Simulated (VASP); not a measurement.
# TiAs (P4/mmm) in VASP: further runs

Aim: see how the results for TiAs move with the level of theory and the settings. Levels: PBE0, r2SCAN50, HF, PBEsol-based global hybrid with 25 % exact exchange. Tasks: single point.

Program: VASP 6.6.1. These are calculated values, not measurements. Logs are shortened: lines on timing, memory, paths and dates and some standing lists are left out, and cuts for length are marked.

### 1 The cell of the first run

The structure is tetragonal, space group P4/mmm (No. 123). The conventional cell has a = 3.572 Å, b = 3.572 Å, c = 2.967 Å, α = 90.00°, β = 90.00°, γ = 90.00°. Within 3.3 Å of Ti (site symmetry 4/mmm) lie 4 As at 2.53 Å and 2 Ti at 2.97 Å. As (site symmetry 4/mmm) has 4 Ti at 2.53 Å and 2 As at 2.97 Å within 3.3 Å.

### 2 Single point, PBE0

POSCAR

```
TiAs
1.0
    3.5715137764      0.0000000000      0.0000000000
    0.0000000000      3.5715137764      0.0000000000
    0.0000000000      0.0000000000      2.9674898668
Ti As
1 1
Direct
    0.0000000000      0.0000000000      0.0000000000
    0.5000000000      0.5000000000      0.0000000000
```

INCAR.step1

```
ALGO     = Normal         # electronic algorithm
EDIFF    = 1E-5           # SCF threshold, eV
ENCUT    = 400            # plane-wave cutoff, eV
GGA      = PE             # functional
GGA_COMPAT= F            
ISIF     = 2              # what is computed and relaxed
ISMEAR   = -1             # smearing method
LASPH    = T              # aspherical terms in the spheres
LCHARG   = F              # write CHGCAR
LREAL    = F              # projectors in reciprocal space
LWAVE    = T              # write WAVECAR
NBANDS   = 16             # bands
NELM     = 120            # most SCF steps
PREC     = Accurate       # precision mode
SIGMA    = 0.05           # smearing width, eV
```

INCAR.step2

```
AEXX     = 0.25           # exact-exchange fraction
ALGO     = Normal         # electronic algorithm
EDIFF    = 1E-6           # SCF threshold, eV
ENCUT    = 400            # plane-wave cutoff, eV
GGA      = PE             # functional
GGA_COMPAT= F            
ISIF     = 2              # what is computed and relaxed
ISMEAR   = -1             # smearing method
ISTART   = 1            
LASPH    = T              # aspherical terms in the spheres
LCHARG   = F              # write CHGCAR
LHFCALC  = T              # exact exchange
LREAL    = F              # projectors in reciprocal space
LWAVE    = F              # write WAVECAR
NBANDS   = 16             # bands
NELM     = 120            # most SCF steps
PREC     = Accurate       # precision mode
PRECFOCK = Normal       
SIGMA    = 0.05           # smearing width, eV
```

KPOINTS

```
k-points
0
Gamma
  4 4 5
```

Potentials or basis: VASP PAW PBE potentials, release 64 (Ti_sv, As).

Run with:

```
$ cat potpaw_PBE.64/Ti_sv/POTCAR potpaw_PBE.64/As/POTCAR > POTCAR
$ cp INCAR.step1 INCAR
$ mpirun -np 1 vasp_std > vasp.out
$ cp INCAR.step2 INCAR
$ mpirun -np 1 vasp_std > vasp.out
```

OUTCAR:

```text
AEXX = 0.25
   EDIFF = 1E-6
   ENCUT = 400
   GGA = PE
   ISIF = 2
   ISMEAR = -1
   ISTART = 1
   LASPH = T
   LHFCALC = T
   LREAL = F
   NELM = 120
   PREC = Accurate
   PRECFOCK = Normal

 ion  position               nearest neighbor table
   1  0.000  0.000  0.000-   2 2.53   2 2.53   2 2.53   2 2.53
   2  0.500  0.500  0.000-   1 2.53   1 2.53   1 2.53   1 2.53

  LATTYP: Found a simple tetragonal cell.
 ALAT       =     3.5715137764
 C/A-ratio  =     0.8308773401

  Lattice vectors:

 A1 = (   3.5715137764,   0.0000000000,   0.0000000000)
 A2 = (   0.0000000000,   3.5715137764,   0.0000000000)
 A3 = (   0.0000000000,   0.0000000000,   2.9674898668)

Analysis of symmetry for initial positions (statically):
=====================================================================
 Subroutine PRICEL returns:
 Original cell was already a primitive cell.

 Routine SETGRP: Setting up the symmetry group for a
 simple tetragonal supercell.

 Subroutine GETGRP returns: Found 16 space group operations
 (whereof 16 operations were pure point group operations)
 out of a pool of 16 trial point group operations.

The static configuration has the point symmetry D_4h.

Analysis of symmetry for dynamics (positions and initial velocities):
=====================================================================
 Subroutine PRICEL returns:
 Original cell was already a primitive cell.

 Routine SETGRP: Setting up the symmetry group for a
 simple tetragonal supercell.

 Subroutine GETGRP returns: Found 16 space group operations
 (whereof 16 operations were pure point group operations)
 out of a pool of 16 trial point group operations.

The dynamic configuration has the point symmetry D_4h.

 Subroutine INISYM returns: Found 16 space group operations
 (whereof 16 operations are pure point group operations),
 and found     1 'primitive' translations

----------------------------------------------------------------------------------------

                                     Primitive cell

  volume of cell :      37.8524

  direct lattice vectors                    reciprocal lattice vectors
     3.571513776  0.000000000  0.000000000     0.279993320  0.000000000  0.000000000
     0.000000000  3.571513776  0.000000000     0.000000000  0.279993320  0.000000000
     0.000000000  0.000000000  2.967489867     0.000000000  0.000000000  0.336985144

  length of vectors
     3.571513776  3.571513776  2.967489867     0.279993320  0.279993320  0.336985144

  position of ions in fractional coordinates (direct lattice)
     0.000000000  0.000000000  0.000000000
     0.500000000  0.500000000  0.000000000

  ion indices of the primitive-cell ions
   primitive index   ion index
                 1           1
                 2           2

----------------------------------------------------------------------------------------

 KPOINTS: k-points

Automatic generation of k-mesh.
 Grid dimensions read from file:
 generate k-points for:    4    4    5

 Generating k-lattice:

  Cartesian coordinates                     Fractional coordinates (reciprocal lattice)
     0.069998330  0.000000000  0.000000000     0.250000000  0.000000000  0.000000000
     0.000000000  0.069998330  0.000000000     0.000000000  0.250000000  0.000000000
     0.000000000  0.000000000  0.067397029     0.000000000  0.000000000  0.200000000

  Length of vectors
     0.069998330  0.069998330  0.067397029

  Shift w.r.t. Gamma in fractional coordinates (k-lattice)
     0.000000000  0.000000000  0.000000000

 Subroutine IBZKPT returns following result:
 ===========================================

 Found     18 irreducible k-points:

 Following reciprocal coordinates:
            Coordinates               Weight
  0.000000  0.000000  0.000000      1.000000
  0.250000  0.000000  0.000000      4.000000
  0.500000  0.000000  0.000000      2.000000
  0.250000  0.250000  0.000000      4.000000
  0.500000  0.250000  0.000000      4.000000
  0.500000  0.500000  0.000000      1.000000
[... 10 lines left out ...]
  0.500000  0.250000  0.400000      8.000000
  0.500000  0.500000  0.400000      2.000000
   k-points           NKPTS =     18   k-points in BZ     NKDIM =     80   number of bands    NBANDS=     16
   number of dos      NEDOS =    301   number of ions     NIONS =      2
   total plane-waves  NPLWV =  11520
   dimension x,y,z NGX =    24 NGY =   24 NGZ =   20
   dimension x,y,z NGXF=    48 NGYF=   48 NGZF=   40
   ions per type =               1   1
   NGX,Y,Z   is equivalent  to a cutoff of  11.17, 11.17, 11.20 a.u.
   NGXF,Y,Z  is equivalent  to a cutoff of  22.34, 22.34, 22.41 a.u.
 SYSTEM =  unknown system
   PREC   = accura    normal or accurate (medium, high low for compatibility)
   ISTART =      1    job   : 0-new  1-cont  2-samecut
   ICHARG =      0    charge: 1-file 2-atom 10-const
   ISPIN  =      1    spin polarized calculation?
   LNONCOLLINEAR =      F non collinear calculations
   LSORBIT =      F    spin-orbit coupling
   LASPH  =      T    aspherical Exc in radial PAW
   ENCUT  =  400.0 eV  29.40 Ry    5.42 a.u.   5.82  5.82  4.84*2*pi/ulx,y,z
   NELM   =    120;   NELMIN=  2; NELMDL=  0     # of ELM steps
   EDIFF  = 0.1E-05   stopping-criterion for ELM
   LREAL  =      F    real-space projection
   EDIFFG = 0.1E-04   stopping-criterion for IOM
   NSW    =      0    number of steps for IOM
   IBRION =     -1    ionic relax: 0-MD 1-quasi-New 2-CG
   NFREE  =      0    steps in history (QN), initial steepest desc. (CG)
   ISIF   =      2    stress and relaxation
   ISYM   =      3    0-nonsym 1-usesym 2-fastsym
   POTIM  = 0.5000    time-step for ionic-motion
   TEBEG  =    0.0;   TEEND  =   0.0 temperature during run
   PSTRESS=    0.0 pullay stress
   NELECT =      17.0000    total number of electrons
   NUPDOWN=      -1.0000    fix difference up-down
   EMIN   =  10.00;   EMAX   =-10.00  energy-range for DOS
   EFERMI =   0.00;   METHOD = LEGACY
   ISMEAR =    -1;   SIGMA  =   0.05  broadening in eV -4-tet -1-fermi 0-gaus
   EFERMI_NEDOS =   21; number of points for ismear=-14 and -15
   IALGO  =     38    algorithm
   IMIX   =      1    mixing-type and parameters
     AMIX     =   0.40;   BMIX     =  1.00
     AMIX_MAG =   1.60;   BMIX_MAG =  1.00
  volume/ion in A,a.u.               =      18.93       127.72
  Fermi-wavevector in a.u.,A,eV,Ry     =   1.253699  2.369147 21.385098  1.571760
  Thomas-Fermi vector in A             =   2.387539
   LORBIT       =      0    0 simple, 1 ext, 2 COOP (PROOUT), +10 PAW based schemes
   GGA     = PE    functional components
   LHFCALC =     T    Hartree Fock is set to
   PRECFOCK=normal    Normal, Fast or Accurate (Low or Medium for compatibility)
   ENCUT4O =  -1.0   cutoff for four orbital integrals eV
   NKREDX  =     1    reduce k-point grid by
   NKREDY  =     1    reduce k-point grid by
   NKREDZ  =     1    reduce k-point grid by
   AEXX    =    0.2500 exact exchange contribution
   HFSCREEN=    0.0000 screening length (either q_TF or 0.3 A-1)
   HFSCREENC=   0.0000 screening length for correlation (either q_TF or 0.3 A-1)
   ENCUTFOCK=  -1.0 apply spherical cutoff to Coloumb kernel
   IVDW    =     0    specifies the selected vdW correction
   LEPSILON=     F    determine dielectric tensor
   LRPA    =     F    only Hartree local field effects (RPA)
 non-spin polarized calculation
  energy-cutoff  :      400.00
  volume of cell :       37.85
 maximum number of plane-waves:       704
 NGX is ok and might be reduce to    24
  NGX = 18; NGY = 18; NGZ = 16

 number of electron      16.9999993 magnetization

 Free energy of the ion-electron system (eV)
  ---------------------------------------------------
  ext. energy  EPLUGINS =         0.00000000
  ---------------------------------------------------
  free energy    TOTEN  =       -17.21321196 eV

  energy without entropy =      -17.20656594  energy(sigma->0) =      -17.20988895

 E-fermi :   7.2164     XC(G=0):  -8.5137

 val. band max:        6.7372259826   @ k =   0.0000   0.0000   0.4000
 cond. band min:       7.2419588084   @ k =   0.2500   0.2500   0.2000
 fundamental gap:      0.5047328258
 Fermi energy:         7.2163602710

 k-point     1 :       0.0000    0.0000    0.0000
  band No.  band energies     occupation
      1     -55.6358      2.00000
      2     -30.3381      2.00000
      3     -30.3381      2.00000
      4     -29.9332      2.00000
      5      -7.9411      2.00000
      6       4.5456      2.00000
[... 8 lines left out ...]
     15      17.1262      0.00000
     16      17.7036      0.00000

 k-point     2 :       0.2500    0.0000    0.0000
  band No.  band energies     occupation
      1     -55.6335      2.00000
      2     -30.3776      2.00000
      3     -30.3303      2.00000
      4     -29.9326      2.00000
      5      -7.3412      2.00000
      6       1.5147      2.00000
[... 8 lines left out ...]
     15      17.0467      0.00000
     16      17.5512      0.00000

 k-point     3 :       0.5000    0.0000    0.0000
  band No.  band energies     occupation
      1     -55.6311      2.00000
      2     -30.4155      2.00000
      3     -30.3227      2.00000
      4     -29.9323      2.00000
      5      -6.5205      2.00000
      6      -0.6203      2.00000
[... 8 lines left out ...]
     15      15.5062      0.00000
     16      17.0077      0.00000

 k-point     4 :       0.2500    0.2500    0.0000
  band No.  band energies     occupation
      1     -55.6310      2.00000
      2     -30.3731      2.00000
      3     -30.3693      2.00000
      4     -29.9321      2.00000
      5      -6.9261      2.00000
      6       1.2910      2.00000
[... 8 lines left out ...]
     15      17.0636      0.00000
     16      17.3623      0.00000

 k-point     5 :       0.5000    0.2500    0.0000
  band No.  band energies     occupation
      1     -55.6286      2.00000
      2     -30.4113      2.00000
      3     -30.3645      2.00000
      4     -29.9316      2.00000
      5      -6.4249      2.00000
      6       0.2180      2.00000
[... 8 lines left out ...]
     15      16.7710      0.00000
     16      18.6039      0.00000

 k-point     6 :       0.5000    0.5000    0.0000
  band No.  band energies     occupation
      1     -55.6255      2.00000
      2     -30.4063      2.00000
      3     -30.4063      2.00000
      4     -29.9311      2.00000
      5      -6.3207      2.00000
      6       1.3768      2.00000
[... 8 lines left out ...]
     15      19.4980      0.00000
     16      19.5142      0.00000
[... 153 lines left out ...]
 k-point    15 :       0.5000    0.0000    0.4000
  band No.  band energies     occupation
      1     -55.6002      2.00000
      2     -30.3808      2.00000
      3     -30.2945      2.00000
      4     -30.2333      2.00000
      5      -4.5300      2.00000
      6       1.2091      2.00000
[... 8 lines left out ...]
     15      15.4574      0.00000
     16      17.8083      0.00000

 k-point    16 :       0.2500    0.2500    0.4000
  band No.  band energies     occupation
      1     -55.6003      2.00000
      2     -30.3410      2.00000
      3     -30.3378      2.00000
      4     -30.2313      2.00000
      5      -4.9723      2.00000
      6       1.6708      2.00000
[... 8 lines left out ...]
     15      16.0498      0.00000
     16      17.7880      0.00000

 k-point    17 :       0.5000    0.2500    0.4000
  band No.  band energies     occupation
      1     -55.5979      2.00000
      2     -30.3767      2.00000
      3     -30.3332      2.00000
      4     -30.2276      2.00000
      5      -4.5257      2.00000
      6       2.0800      2.00000
[... 8 lines left out ...]
     15      15.8761      0.00000
     16      16.3232      0.00000

 k-point    18 :       0.5000    0.5000    0.4000
  band No.  band energies     occupation
      1     -55.5955      2.00000
      2     -30.3723      2.00000
      3     -30.3723      2.00000
      4     -30.2229      2.00000
      5      -4.5220      2.00000
      6       3.2223      2.00000
[... 8 lines left out ...]
     15      15.8588      0.00000
     16      15.8588      0.00000

------------------------ aborting loop because EDIFF is reached ----------------------------------------

  FORCE on cell =-STRESS in cart. coord.  units (eV):
  Direction    XX          YY          ZZ          XY          YZ          ZX
  --------------------------------------------------------------------------------------
  -------------------------------------------------------------------------------------
  Total       -0.2061051     -0.2061051     -0.1678194      0.0000000      0.0000000      0.0000000
  in kB       -8.7237929     -8.7237929     -7.1032770      0.0000000      0.0000000      0.0000000
  external PRESSURE =      -8.1836210 kB  Pullay stress =       0.0000000 kB

 VOLUME and BASIS-vectors are now :
 -----------------------------------------------------------------------------
  energy-cutoff  :      400.00
  volume of cell :       37.85
      direct lattice vectors                 reciprocal lattice vectors
     3.571513776  0.000000000  0.000000000     0.279993320  0.000000000  0.000000000
     0.000000000  3.571513776  0.000000000     0.000000000  0.279993320  0.000000000
     0.000000000  0.000000000  2.967489867     0.000000000  0.000000000  0.336985144

 POSITION                                       TOTAL-FORCE (eV/Angst)
 -----------------------------------------------------------------------------------
      0.00000      0.00000      0.00000         0.000000      0.000000      0.000000
      1.78576      1.78576      0.00000         0.000000      0.000000      0.000000
 -----------------------------------------------------------------------------------
    total drift:                               -0.000000      0.000000     -0.000000

  FREE ENERGIE OF THE ION-ELECTRON SYSTEM (eV)
  ---------------------------------------------------
  free  energy   TOTEN  =       -17.2132119619 eV

  energy  without entropy=      -17.2065659354  energy(sigma->0) =      -17.20988895
```

It took 18 min on 1 thread of Intel Xeon 8259CL, shared host; peak memory 0.14 GiB.

What came out:

| Quantity | Value |
| --- | --- |
| Free energy | -17.2132 eV |
| Pressure | -0.8 GPa |
| Band gap on the k mesh | zero (an odd number of electrons rules out a gap without spin polarisation) |

Levels at points of the mesh, in eV from the Fermi level:
| k point | band 5 | band 6 | band 7 | band 8 | band 9 | band 10 | band 11 | band 12 |
| --- | --- | --- | --- | --- | --- | --- | --- | --- |
| (0.00, 0.00, 0.00) | -15.16 | -2.67 | -2.08 | -1.92 | -1.92 | 0.61 | 2.89 | 2.89 |
| (0.50, 0.00, 0.00) | -13.74 | -7.84 | -4.45 | -2.29 | 1.29 | 2.34 | 2.98 | 5.21 |
| (0.50, 0.50, 0.00) | -13.54 | -5.84 | -5.84 | -2.36 | 2.38 | 2.38 | 2.64 | 2.65 |

Caveat: the k points lie up to 0.44 Å⁻¹ apart, too coarse for converged energies and pressures of a metal; the PAW data sets were made with another functional, which shifts forces and pressure a little; an odd number of electrons without spin polarisation forces a metal; a magnetic or distorted state may lie lower.

### 3 Single point, r2SCAN50

This run uses another cell than the first one, of 18.07 Å³/atom.

POSCAR

```
TiAs
1.0
    3.5863300000      0.0000000000      0.0000000000
    0.0000000000      3.5863300000      0.0000000000
    0.0000000000      0.0000000000      2.8093200000
Ti As
1 1
Direct
    0.0000000000      0.0000000000      0.0000000000
    0.5000000000      0.5000000000      0.0000000000
```

INCAR.step1

```
ALGO = Normal ; EDIFF = 1E-5
ENCUT = 440 ; GGA = PE
GGA_COMPAT = F ; ISIF = 2
ISMEAR = -1 ; LASPH = T
LCHARG = F ; LREAL = F
LWAVE = T ; NBANDS = 16
NELM = 120 ; PREC = Accurate
SIGMA = 0.05
```

INCAR.step2

```
AEXX = 0.5 ; ALGO = Normal
EDIFF = 1E-6 ; ENCUT = 440
GGA_COMPAT = F ; ISIF = 2
ISMEAR = -1 ; ISTART = 1
LASPH = T ; LCHARG = F
LHFCALC = T ; LMIXTAU = T
LREAL = F ; LWAVE = F
METAGGA = R2SCAN ; NBANDS = 16
NELM = 120 ; PREC = Accurate
PRECFOCK = Normal ; SIGMA = 0.05
```

KPOINTS is that of step 2.

Potentials or basis: VASP PAW PBE potentials, release 64 (Ti_sv, As).

Run with:

```
$ cat potpaw_PBE.64/Ti_sv/POTCAR potpaw_PBE.64/As/POTCAR > POTCAR
$ cp INCAR.step1 INCAR
$ mpirun -np 1 vasp_std > vasp.out
$ cp INCAR.step2 INCAR
$ mpirun -np 1 vasp_std > vasp.out
```

It took 30 min on 1 thread of Intel Xeon 8259CL, shared host; peak memory 0.16 GiB.

Results (log left out):

- Free energy: -29.7525 eV
- Pressure: -0.5 GPa
- Band gap on the k mesh: zero (an odd number of electrons rules out a gap without spin polarisation)

Stress tensor (GPa, compression positive):
```
-6.13  0.00  0.00
 0.00 -6.13  0.00
 0.00  0.00 10.75
```

Levels at points of the mesh, in eV from the Fermi level:
```
           k point  band 5  band 6  band 7  band 8  band 9  band 10  band 11  band 12
(0.00, 0.00, 0.00)  -18.11   -4.60   -3.48   -3.48   -2.60     1.06     4.53     4.53
(0.50, 0.00, 0.00)  -16.57   -9.93   -6.03   -4.25    2.90     3.43     4.61     5.48
(0.50, 0.50, 0.00)  -16.32   -7.83   -7.83   -4.41    3.00     3.69     3.90     3.99
```

Caveat: the k points lie up to 0.45 Å⁻¹ apart, too coarse for converged energies and pressures of a metal; the PAW data sets were made with another functional, which shifts forces and pressure a little; an odd number of electrons without spin polarisation forces a metal; a magnetic or distorted state may lie lower.

### 4 Single point, HF

This run uses another cell than the first one, of 18.07 Å³/atom.

POSCAR is that of step 3.

INCAR.step1

```
SYSTEM = TiAs
ALGO = Normal
EDIFF = 1E-5
ENCUT = 400
GGA = PE
GGA_COMPAT = .False.
ISIF = 2
ISMEAR = -1
LASPH = .True.
LCHARG = .False.
LREAL = .False.
LWAVE = .True.
NBANDS = 16
NELM = 120
PREC = Accurate
SIGMA = 0.05
```

INCAR.step2

```
SYSTEM = TiAs
AEXX = 1.0
AGGAC = 0.0
ALDAC = 0.0
ALGO = Normal
EDIFF = 1E-6
ENCUT = 400
GGA = PE
GGA_COMPAT = .False.
ISIF = 2
ISMEAR = -1
ISTART = 1
LASPH = .True.
LCHARG = .False.
LHFCALC = .True.
LREAL = .False.
LWAVE = .False.
NBANDS = 16
NELM = 120
PREC = Accurate
PRECFOCK = Normal
SIGMA = 0.05
```

KPOINTS

```
k-points
0
Gamma
  4 4 5
  0 0 0
```

Run with:

```
$ cat potpaw_PBE.64/Ti_sv/POTCAR potpaw_PBE.64/As/POTCAR > POTCAR
$ cp INCAR.step1 INCAR
$ mpirun -np 1 vasp_std > vasp.out
$ cp INCAR.step2 INCAR
$ mpirun -np 1 vasp_std > vasp.out
```

Wall time 25 min (1 thread of Intel Xeon 8259CL, shared host); peak memory 0.14 GiB.

The run converged. Its results:

```
Free energy            : -27.9447 eV
Pressure               : 8.9 GPa
Band gap on the k mesh : zero (an odd number of electrons rules out a gap without spin polarisation)
```

Stress tensor (GPa, compression positive):
```
 3.21  0.00  0.00
 0.00  3.21  0.00
 0.00  0.00 20.32
```

Levels at points of the mesh, in eV from the Fermi level:
```tsv
k point	band 5	band 6	band 7	band 8	band 9	band 10	band 11	band 12
(0.00, 0.00, 0.00)	-22.57	-7.85	-5.91	-5.91	-3.20	2.45	6.53	7.07
(0.50, 0.00, 0.00)	-20.71	-13.26	-8.58	-7.46	4.61	5.65	6.77	7.18
(0.50, 0.50, 0.00)	-20.39	-10.94	-10.94	-7.60	3.94	5.77	6.32	6.32
```

Caveat: the k points lie up to 0.45 Å⁻¹ apart, too coarse for converged energies and pressures of a metal; the PAW data sets were made with another functional, which shifts forces and pressure a little; an odd number of electrons without spin polarisation forces a metal; a magnetic or distorted state may lie lower.

(Part 1 of 2 ends here.)

The gap in the log of VASP goes by the Fermi energy; the results here count the filled bands.